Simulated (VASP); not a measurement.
OSZICAR of a VASP run on Zn:

### OSZICAR
```
       N       E                     dE             d eps       ncg     rms          rms(c)
DAV:   1    -0.144465329825E+02   -0.14447E+02   -0.73202E-05  3692   0.162E-01    0.111E-02
DAV:   2    -0.144465591944E+02   -0.26212E-04   -0.40739E-04  6544   0.488E-01    0.212E-02
DAV:   3    -0.144465116588E+02    0.47536E-04   -0.13728E-04  3788   0.298E-01    0.244E-03
DAV:   4    -0.144465117572E+02   -0.98364E-07   -0.31524E-06  4172   0.418E-02
   1 F= -.14446512E+02 E0= -.14445118E+02  d E =-.417991E-02
```

**Question.** Which electronic solver shows in the log?

**Answer.** It is blocked Davidson (ALGO = Normal, or the opening steps of other solvers). The INCAR had ALGO = Normal.

**Question.** Can the final energy be trusted as converged?

**Answer.** Self-consistency was reached. It stopped with EDIFF = 1E-6, NELM = 100 (PBE GGA, plane waves, VASP's PBE PAW potentials (set 64)). This was a static run at fixed atoms, so the energy is converged for this geometry only. The slab isn't fully relaxed: forces reach 0.23 eV/Å.

The cell is a thin slab with vacuum, built from Zn (hcp): (100) face.
